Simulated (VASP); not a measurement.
## S on Cd(0001): which site?

Which site of Cd(0001) does S prefer, and what does it do to the work function?

Method: RPBE; plane waves and PAW (Cd), in the first sound run; inputs show where later runs differ, in VASP 6.6.1.

Most raw output is cut from this account.

## (1) Starting point

Symmetry: P6_3/mmc, No. 194, hexagonal system. Conventional cell: a = 2.980 Å, b = 2.980 Å, c = 5.620 Å, α = 90.00°, β = 90.00°, γ = 120.00°. Nearest to Cd lie 12 Cd at 2.98 to 3.29 Å.

Coordinates:

```cif
data_structure
_symmetry_space_group_name_H-M 'P 1'
_symmetry_Int_Tables_number 1
_cell_length_a 2.9800
_cell_length_b 2.9800
_cell_length_c 5.6203
_cell_angle_alpha 90.000
_cell_angle_beta 90.000
_cell_angle_gamma 120.000
_cell_volume 43.22
loop_
_atom_site_label
_atom_site_type_symbol
_atom_site_fract_x
_atom_site_fract_y
_atom_site_fract_z
_atom_site_occupancy
Cd1 Cd 0.00000 0.00000 0.00000 1
Cd2 Cd 0.33333 0.66667 0.50000 1
```

## (2) The bulk reference, job relaxation, k-mesh 15×15×7

The bulk crystal is relaxed first, so that the slabs are cut at this functional's lattice.

Contents of INCAR:

```
SYSTEM = Cd
PREC = Accurate
ENCUT = 420
EDIFF = 1E-06
NELM = 120
ISMEAR = 1
SIGMA = 0.15
LREAL = .FALSE.
ALGO = Normal
GGA = RP
NBANDS = 18
LORBIT = 11
LWAVE = .FALSE.
LCHARG = .FALSE.
KPAR = 4
IBRION = 2
NSW = 30
ISIF = 3
EDIFFG = -0.01
POTIM = 0.4
```

Contents of POSCAR:

```
Cd
1.0
    2.9800000000      0.0000000000      0.0000000000
   -1.4900000000      2.5807557033      0.0000000000
    0.0000000000      0.0000000000      5.6202800000
Cd
2
Direct
    0.0000000000      0.0000000000      0.0000000000
    0.3333333333      0.6666666667      0.5000000000
```

Contents of KPOINTS:

```
Automatic mesh
0
Gamma
15 15 7
0 0 0
```

The projector-augmented-wave data sets are Cd (PBE family, release 64).

The run is started by

```console
$ mpirun -np 4 vasp_std
```

Wall time 66 s (4 MPI ranks of AMD EPYC 7R43, shared host); peak memory 0.58 GiB.

The PAW data sets were made with PBE, which is usual practice but a small mismatch for other functionals. After so large a change of volume the plane waves of the start cell no longer fit, so the final stress carries a basis-set error. The run keeps the 24 symmetry operations of its start, so it cannot find a distortion of lower symmetry.

The steps of the relaxation:

| step | energy less that of the first step (eV) | largest force (eV/Å) | pressure (GPa) | volume (Å³) |
| --- | --- | --- | --- | --- |
| 1 | 0.0000 | 0.0000 | 5.03 | 43.22 |
| 2 | -0.0577 | 0.0000 | 0.67 | 46.71 |
| 3 | -0.0592 | 0.0000 | -0.04 | 47.52 |
| 4 | -0.0592 | 0.0000 | 0.01 | 47.43 |
| 5 | -0.0594 | 0.0000 | -0.01 | 47.45 |
| 6 | -0.0595 | 0.0000 | -0.02 | 47.46 |
| 7 | -0.0597 | 0.0000 | 0.03 | 47.49 |
| 8 | -0.0599 | 0.0000 | 0.01 | 47.55 |

| conventional cell, symmetrised | before | after | change |
| --- | --- | --- | --- |
| a (Å) | 2.980 | 3.060 | +2.7 % |
| b (Å) | 2.980 | 3.060 | +2.7 % |
| c (Å) | 5.620 | 5.866 | +4.4 % |
| volume (Å³/atom) | 21.61 | 23.78 | +10.0 % |

The relaxed structure:

```
Cd
1.0
     3.05968    0.00000    0.00000
    -1.52984    2.64976    0.00000
     0.00000    0.00000    5.86553
Cd
2
Direct
  0.00000 0.00000 0.00000
  0.33333 0.66667 0.50000
```

Numbers from this step:

- electronic cycles: 55
- electrons: 24
- free energy (TOTEN): -0.6890 eV
- energy at zero smearing: -0.6886 eV
- Fermi energy: 2.544 eV
- metallic: yes

The run ended after 8 ionic steps, 0.060 eV below its first step, once forces and stress met EDIFFG = -0.01.

Energy at zero smearing: -0.68856 eV.

## (3) The bulk reference, job self-consistent run, k-mesh 17×17×8

Contents of INCAR:

```
SYSTEM = Cd
PREC = Normal
ENCUT = 320
EDIFF = 1E-06
NELM = 120
ISMEAR = 1
SIGMA = 0.15
LREAL = .FALSE.
ALGO = Fast
GGA = RP
NBANDS = 18
LORBIT = 11
LWAVE = .FALSE.
LCHARG = .FALSE.
KPAR = 4
```

Contents of POSCAR:

```
Cd
1.0
    3.0596812917      0.0000000000      0.0000000000
   -1.5298406459      2.6497617262      0.0000000000
    0.0000000000      0.0000000000      5.8655268963
Cd
2
Direct
    0.0000000000      0.0000000000      0.0000000000
    0.3333333333      0.6666666667      0.5000000000
```

Contents of KPOINTS:

```
Automatic mesh
0
Gamma
17 17 8
0 0 0
```

The run is started by

```console
$ mpirun -np 4 vasp_std
```

It took 11 s on 4 MPI ranks; peak memory 0.49 GiB.

Numbers from this step:

```yaml
electronic_cycles: 11
free_energy_toten: -0.6999 eV
energy_at_zero_smearing: -0.7004 eV
fermi_energy: 2.525 eV
```

Energy at zero smearing: -0.70044 eV.

The run ends at a pressure of 0.95 GPa.

## (4) Surface relaxation

System of this step: Cd(0001). The cell holds 12 atoms: 12 Cd. Cell: a = 6.119 Å, b = 6.119 Å, c = 20.866 Å, α = 90.0°, β = 90.0°, γ = 60.0°. It derives from Cd. 3 layers of hcp Cd, cut at this functional's lattice. Vacuum lies along c.

The free atoms relax, while those held by selective dynamics keep their cut positions.

Contents of INCAR:

```
SYSTEM = Cd
PREC = Normal
ENCUT = 320
EDIFF = 1E-05
NELM = 120
ISMEAR = 1
SIGMA = 0.15
LREAL = .FALSE.
ALGO = Fast
GGA = RP
NBANDS = 89
LORBIT = 11
LWAVE = .FALSE.
LCHARG = .FALSE.
KPAR = 4
IBRION = 2
NSW = 40
ISIF = 2
EDIFFG = -0.03
POTIM = 0.4
MAXMIX = 40
IDIPOL = 3
LDIPOL = .TRUE.
DIPOL = 0.5 0.5 0.5
```

Contents of POSCAR:

```
Cd
1.0
    6.1193625834      0.0000000000      0.0000000000
    3.0596812917      5.2995234522      0.0000000000
    0.0000000000      0.0000000000     20.8655268963
Cd
12
Selective dynamics
Direct
    0.0000000000      0.0000000000      0.3594445500  F F F
    0.5000000000      0.0000000000      0.3594445500  F F F
    0.0000000000      0.5000000000      0.3594445500  F F F
    0.5000000000      0.5000000000      0.3594445500  F F F
    0.8333333300      0.3333333300      0.5000000000  T T T
    0.3333333300      0.3333333300      0.5000000000  T T T
    0.8333333300      0.8333333300      0.5000000000  T T T
    0.3333333300      0.8333333300      0.5000000000  T T T
    0.0000000000      0.0000000000      0.6405554500  T T T
    0.5000000000      0.0000000000      0.6405554500  T T T
    0.0000000000      0.5000000000      0.6405554500  T T T
    0.5000000000      0.5000000000      0.6405554500  T T T
```

Contents of KPOINTS:

```
Automatic mesh
0
Gamma
6 6 1
0 0 0
```

The run is started by

```console
$ mpirun -np 4 vasp_std
```

Run time: 5 min. Hardware: 4 MPI ranks; peak memory 1.4 GiB; 20 min of CPU time.

The run keeps the 6 symmetry operations of its start, so it cannot find a distortion of lower symmetry.

Relaxation path:

| step | energy less that of the first step (eV) | largest force (eV/Å) |
| --- | --- | --- |
| 1 | 0.0000 | 0.0528 |
| 2 | -0.0004 | 0.0502 |
| 3 | -0.0017 | 0.0437 |
| 4 | -0.0044 | 0.0418 |
| 5 | -0.0085 | 0.0311 |
| 6 | -0.0111 | 0.0690 |
| 7 | -0.0111 | 0.0468 |
| 8 | -0.0113 | 0.0632 |
| 9 | -0.0110 | 0.0529 |
| 10 | -0.0129 | 0.0497 |
| 11 | -0.0179 | 0.0292 |

The atoms that moved most (Å):

| atom | dx | dy | dz | length |
| --- | --- | --- | --- | --- |
| Cd12 | 0.000 | 0.000 | 0.116 | 0.116 |
| Cd11 | 0.000 | 0.000 | 0.116 | 0.116 |
| Cd10 | 0.000 | 0.000 | 0.116 | 0.116 |
| Cd9 | 0.000 | 0.000 | 0.116 | 0.116 |
| Cd8 | 0.000 | 0.000 | 0.035 | 0.035 |
| Cd7 | 0.000 | 0.000 | 0.035 | 0.035 |
| Cd6 | 0.000 | 0.000 | 0.035 | 0.035 |
| Cd5 | 0.000 | 0.000 | 0.035 | 0.035 |

The relaxed structure:

```xyz
12
Lattice="6.1194 0.0000 0.0000 3.0597 5.2995 0.0000 0.0000 0.0000 20.8655" Properties=species:S:1:pos:R:3
Cd    0.0000    0.0000    7.5000
Cd    3.0597    0.0000    7.5000
Cd    1.5298    2.6498    7.5000
Cd    4.5895    2.6498    7.5000
Cd    6.1194    1.7665   10.4676
Cd    3.0597    1.7665   10.4676
Cd    7.6492    4.4163   10.4676
Cd    4.5895    4.4163   10.4676
Cd    0.0000    0.0000   13.4820
Cd    3.0597    0.0000   13.4820
Cd    1.5298    2.6498   13.4820
Cd    4.5895    2.6498   13.4820
```

This step gave:

- electronic cycles: 92
- electrons: 144
- free energy (TOTEN): -3.677 eV
- energy at zero smearing: -3.669 eV
- Fermi energy: -1.223 eV
- dipole moment: 0, 0, -0.004315 e·Å

The run ended after 11 ionic steps, 0.018 eV below its first step, once the forces on the free atoms met EDIFFG = -0.03.

## (5) Potential and states of the slab

A static run writes the electrostatic potential without exchange and correlation (LVHAR), which is flat in the vacuum and gives the level to count from. The dipole correction cancels the field that unlike faces would set up across the vacuum.

Contents of INCAR:

```
SYSTEM = Cd
PREC = Normal
ENCUT = 320
EDIFF = 1E-06
NELM = 120
ISMEAR = 1
SIGMA = 0.15
LREAL = .FALSE.
ALGO = Fast
GGA = RP
NBANDS = 89
LORBIT = 11
LWAVE = .FALSE.
LCHARG = .FALSE.
KPAR = 4
IDIPOL = 3
LDIPOL = .TRUE.
DIPOL = 0.5 0.5 0.502
LVHAR = .TRUE.
LVACPOTAV = .TRUE.
NEDOS = 1500
```

Contents of POSCAR:

```
Cd
1.0
    6.1193625834      0.0000000000      0.0000000000
    3.0596812917      5.2995234522      0.0000000000
    0.0000000000      0.0000000000     20.8655268963
Cd
12
Selective dynamics
Direct
    0.0000000000      0.0000000000      0.3594445500  F F F
    0.5000000000      0.0000000000      0.3594445500  F F F
    0.0000000000      0.5000000000      0.3594445500  F F F
    0.5000000000      0.5000000000      0.3594445500  F F F
    0.8333333300      0.3333333300      0.5016713436  T T T
    0.3333333300      0.3333333300      0.5016713436  T T T
    0.8333333300      0.8333333300      0.5016713436  T T T
    0.3333333300      0.8333333300      0.5016713436  T T T
    0.0000000000      0.0000000000      0.6461359964  T T T
    0.5000000000      0.0000000000      0.6461359964  T T T
    0.0000000000      0.5000000000      0.6461359964  T T T
    0.5000000000      0.5000000000      0.6461359964  T T T
```

KPOINTS is that of step 4.

The run is started by

```console
$ mpirun -np 4 vasp_std
```

It took 60 s on 4 MPI ranks; peak memory 1.2 GiB.

This step gave:

```yaml
electronic_cycles: 17
dipole_moment: 0, 0, -0.004055 e·Å
vacuum_levels: 2.575, 2.597 eV
work_functions_of_the_upper_and_lower_face: 3.797, 3.820 eV
```

Zero at the Fermi level. The planar average of the electrostatic potential by height:

| height (Å) | planar average of the electrostatic potential (eV) |
| --- | --- |
| 0.0 | 3.81 |
| 0.5 | 3.82 |
| 1.0 | 3.82 |
| 1.5 | 3.82 |
| 2.0 | 3.82 |
| 2.5 | 3.82 |
| 3.0 | 3.82 |
| 3.5 | 3.82 |
| 4.0 | 3.81 |
| 4.5 | 3.79 |
| 5.0 | 3.72 |
| 5.5 | 3.49 |
| 6.0 | 2.72 |
| 6.5 | 0.0607 |
| 7.0 | -4.20 |
| 7.5 | -6.00 |
| 8.0 | -4.32 |
| 8.5 | -0.182 |
| 9.0 | 1.82 |
| 9.5 | -0.340 |
| 10.0 | -4.44 |
| 10.5 | -5.95 |
| 11.0 | -3.99 |
| 11.5 | 0.241 |
| 12.0 | 1.93 |
| 12.5 | -0.305 |
| 13.0 | -4.44 |
| 13.5 | -6.00 |
| 14.0 | -4.09 |
| 14.5 | 0.200 |
| 15.0 | 2.76 |
| 15.5 | 3.48 |
| 16.0 | 3.70 |
| 16.5 | 3.77 |
| 17.0 | 3.79 |
| 17.5 | 3.80 |
| 18.0 | 3.80 |
| 18.5 | 3.80 |
| 19.0 | 3.80 |
| 19.5 | 3.80 |
| 20.0 | 3.80 |
| 20.5 | 3.80 |

Density of states in the PAW spheres, an atom over height of the layer and energy from the Fermi level.

Ten even steps from '_' (0.01 states/eV) to '@' (0.53 states/eV), each cell a mean:
```
..__..
==--==
__..__
::--::
------
--::--
......
..::..
------
::..::
......
::--::
--::--
______
......
......
..__..
......
______
__..__
______
++@@==
```
Columns: height of the layer (Å) from 7.5 to 13.5; rows upwards: energy from the Fermi level (eV) from -7.9 to 0.5.

The map of layer states is cut here 0.5 eV above the Fermi level, so it leaves out the states above that.

The vacuum level lies 3.80 eV above the Fermi level at the upper face; both faces agree, as the slab has next to no dipole.

The program found no field-free point at its default tolerance, and its printed vacuum level lies off the flat part of the planar average, by -0.02 eV at the upper face; the levels here are read from the flat part.

On this mesh the fine structure of the density of states is sampling noise, and high empty states may be cut by the number of bands.

## (6) Relaxing the atoms

This step: RPBE; plane waves and PAW (S) (VASP 6.6.1).

System of this step: S8. The cell holds 8 atoms: 8 S. Its edges and angles: a = 14.000 Å, b = 14.500 Å, c = 11.000 Å, α = 90.0°, β = 90.0°, γ = 90.0°. Vacuum lies along a, b and c.

The reference for S is the S8 molecule, relaxed in a box at the cutoff of the large cell.

Contents of INCAR:

```
SYSTEM = S
PREC = Normal
ENCUT = 320
EDIFF = 1E-05
NELM = 120
ISMEAR = 0
SIGMA = 0.01
LREAL = .FALSE.
ALGO = Fast
GGA = RP
NBANDS = 32
LORBIT = 11
LWAVE = .FALSE.
LCHARG = .FALSE.
NCORE = 4
IBRION = 2
NSW = 30
ISIF = 2
EDIFFG = -0.03
POTIM = 0.4
MAXMIX = 40
ISYM = 0
```

Contents of POSCAR:

```
S
1.0
   14.0000000000      0.0000000000      0.0000000000
    0.0000000000     14.5000000000      0.0000000000
    0.0000000000      0.0000000000     11.0000000000
S
8
Direct
    0.6692857100      0.5000000000      0.5454545500
    0.6197030800      0.6155753800      0.4545454500
    0.5000000000      0.6634482800      0.5454545500
    0.3802969200      0.6155753800      0.4545454500
    0.3307142900      0.5000000000      0.5454545500
    0.3802969200      0.3844246200      0.4545454500
    0.5000000000      0.3365517200      0.5454545500
    0.6197030800      0.3844246200      0.4545454500
```

Contents of KPOINTS:

```
Automatic mesh
0
Gamma
1 1 1
0 0 0
```

Potentials, in the order of the species: S (PBE family, release 64).

The run is started by

```console
$ mpirun -np 4 vasp_gam
```

Run time: 28 s. Hardware: 4 MPI ranks; peak memory 0.73 GiB.

The steps of the relaxation:

| step | energy less that of the first step (eV) | largest force (eV/Å) |
| --- | --- | --- |
| 1 | 0.0000 | 0.2159 |
| 2 | -0.0098 | 0.1140 |
| 3 | -0.0115 | 0.1346 |
| 4 | -0.0166 | 0.0837 |
| 5 | -0.0200 | 0.0050 |

The atoms that moved most (Å):

| atom | dx | dy | dz | length |
| --- | --- | --- | --- | --- |
| S1 | 0.023 | 0.000 | -0.016 | 0.028 |
| S5 | -0.023 | 0.000 | -0.016 | 0.028 |
| S8 | 0.016 | -0.016 | 0.016 | 0.028 |
| S4 | -0.016 | 0.016 | 0.016 | 0.028 |
| S6 | -0.016 | -0.016 | 0.016 | 0.028 |
| S2 | 0.016 | 0.016 | 0.016 | 0.028 |
| S3 | 0.000 | 0.023 | -0.016 | 0.028 |
| S7 | 0.000 | -0.023 | -0.016 | 0.028 |

The relaxed structure:

```
S
1.0
    14.00000    0.00000    0.00000
     0.00000   14.50000    0.00000
     0.00000    0.00000   11.00000
S
8
Direct
  0.67093 0.50000 0.54398
  0.62085 0.61670 0.45600
  0.50000 0.66503 0.54401
  0.37914 0.61670 0.45600
  0.32907 0.50000 0.54399
  0.37915 0.38330 0.45600
  0.50000 0.33497 0.54401
  0.62085 0.38330 0.45600
```

This step gave:

```yaml
electronic_cycles: 49
electrons: 48
free_energy_toten: -31.34 eV
gap_between_the_highest_filled_and_lowest_empty_level: 3.239 eV
```

The run ended after 5 ionic steps, 0.020 eV below its first step, once the forces on the free atoms met EDIFFG = -0.03.

Energy at zero smearing: -31.34176 eV.

## (7) Relaxing the adsorbate, site ontop

This step: RPBE; plane waves and PAW (Cd, S) (VASP 6.6.1).

System of this step: Cd12S (Cd(0001)). The cell holds 13 atoms: 12 Cd and 1 S. Its edges and angles: a = 6.119 Å, b = 6.119 Å, c = 20.866 Å, α = 90.0°, β = 90.0°, γ = 60.0°. It derives from Cd. S over the ontop site of Cd(0001). Vacuum lies along c.

The adsorbate starts over a high-symmetry site, and it relaxes with the upper layers within that symmetry.

Contents of INCAR:

```
SYSTEM = Cd12S
PREC = Normal
ENCUT = 320
EDIFF = 1E-05
NELM = 120
ISMEAR = 1
SIGMA = 0.15
LREAL = Auto
ALGO = Fast
GGA = RP
NBANDS = 93
LORBIT = 11
LWAVE = .FALSE.
LCHARG = .FALSE.
KPAR = 4
IBRION = 2
NSW = 50
ISIF = 2
EDIFFG = -0.03
POTIM = 0.4
MAXMIX = 40
IDIPOL = 3
LDIPOL = .TRUE.
DIPOL = 0.5 0.5 0.52
```

Contents of POSCAR:

```
Cd12S
1.0
    6.1193625834      0.0000000000      0.0000000000
    3.0596812917      5.2995234522      0.0000000000
    0.0000000000      0.0000000000     20.8655268963
Cd S
12 1
Selective dynamics
Direct
    0.0000000000      0.0000000000      0.3594445500  F F F
    0.5000000000      0.0000000000      0.3594445500  F F F
    0.0000000000      0.5000000000      0.3594445500  F F F
    0.5000000000      0.5000000000      0.3594445500  F F F
    0.8333333300      0.3333333300      0.5016713400  T T T
    0.3333333300      0.3333333300      0.5016713400  T T T
    0.8333333300      0.8333333300      0.5016713400  T T T
    0.3333333300      0.8333333300      0.5016713400  T T T
    0.0000000000      0.0000000000      0.6461360000  T T T
    0.5000000000      0.0000000000      0.6461360000  T T T
    0.0000000000      0.5000000000      0.6461360000  T T T
    0.5000000000      0.5000000000      0.6461360000  T T T
    0.0000000000      0.0000000000      0.7371952800  T T T
```

Contents of KPOINTS:

```
Automatic mesh
0
Gamma
6 6 1
0 0 0
```

The projector-augmented-wave data sets are Cd and S (PBE family, release 64).

The run is started by

```console
$ mpirun -np 4 vasp_std
```

Elapsed: 19 min, on 4 MPI ranks; peak memory 1.6 GiB; 76 min of CPU time.

The steps of the relaxation (22 of 46):

| step | energy less that of the first step (eV) | largest force (eV/Å) |
| --- | --- | --- |
| 1 | 0.0000 | 13.8224 |
| 3 | -2.4820 | 0.3941 |
| 5 | -2.4827 | 0.2647 |
| 7 | -2.5247 | 0.2603 |
| 10 | -2.8383 | 0.5824 |
| 12 | -2.9034 | 0.4549 |
| 14 | -2.9630 | 0.2889 |
| 16 | -2.9919 | 0.1366 |
| 18 | -3.0023 | 0.1427 |
| 20 | -3.0083 | 0.4335 |
| 22 | -3.0241 | 0.1520 |
| 25 | -3.0544 | 0.2360 |
| 27 | -3.1129 | 0.2345 |
| 29 | -3.1234 | 0.3498 |
| 31 | -3.1377 | 0.1213 |
| 33 | -3.1397 | 0.0957 |
| 35 | -3.1403 | 0.1071 |
| 37 | -3.1433 | 0.1217 |
| 40 | -3.1479 | 0.0632 |
| 42 | -3.1485 | 0.0836 |
| 44 | -3.1494 | 0.0485 |
| 46 | -3.1499 | 0.0270 |

The atoms that moved most (Å):

| atom | dx | dy | dz | length |
| --- | --- | --- | --- | --- |
| Cd12 | 0.006 | 0.004 | 1.010 | 1.010 |
| Cd10 | 0.000 | -0.007 | 1.010 | 1.010 |
| Cd11 | -0.006 | 0.004 | 1.010 | 1.010 |
| Cd6 | 0.000 | 0.000 | 0.969 | 0.969 |
| Cd9 | 0.000 | 0.000 | -0.706 | 0.706 |
| Cd7 | -0.020 | -0.011 | -0.131 | 0.133 |
| Cd5 | 0.000 | 0.023 | -0.131 | 0.133 |
| Cd8 | 0.020 | -0.011 | -0.131 | 0.133 |

The relaxed structure:

```xyz
13
Lattice="6.1194 0.0000 0.0000 3.0597 5.2995 0.0000 0.0000 0.0000 20.8655" Properties=species:S:1:pos:R:3
Cd    0.0000    0.0000    7.5000
Cd    3.0597    0.0000    7.5000
Cd    1.5298    2.6498    7.5000
Cd    4.5895    2.6498    7.5000
Cd    6.1194    1.7893   10.3365
Cd    3.0597    1.7665   11.4368
Cd    7.6295    4.4049   10.3365
Cd    4.6092    4.4049   10.3365
Cd    0.0000    0.0000   12.7758
Cd    3.0597   -0.0074   14.4917
Cd    1.5234    2.6535   14.4917
Cd    4.5959    2.6535   14.4917
S     0.0000    0.0000   15.3231
```

This step gave:

| Quantity | Value |
| --- | --- |
| electronic cycles | 408 |
| electrons | 150 |
| free energy (TOTEN) | -7.391 eV |
| energy at zero smearing | -7.394 eV |
| Fermi energy | -0.8598 eV |
| dipole moment | 0, 0, 0.1050 e·Å |

The run ended after 46 ionic steps, 3.150 eV below its first step, once the forces on the free atoms met EDIFFG = -0.03.

VASP counts the dipole in electrons times Å, so a positive number points the physical dipole along −c.

(Part 1 of 3 ends here.)

[Lines on the potential files, build, host, timing and source positions are cut from VASP's logs without a mark.]

[Logs are printed without paths, hosts, clocks, repeated set-up lines and the standing remarks that a program may print on its own settings, such as how far it seeks lower states.]

[Hosts, paths, dates, database ids (printed as entryN), source tags and the programs' standing remarks are cut or masked in the printed files.]

[Runs that stopped without an error message from VASP are left out.]

[In band tables of VASP the shares of atoms and orbitals are scaled to a sum of 1 inside the atoms' spheres.]
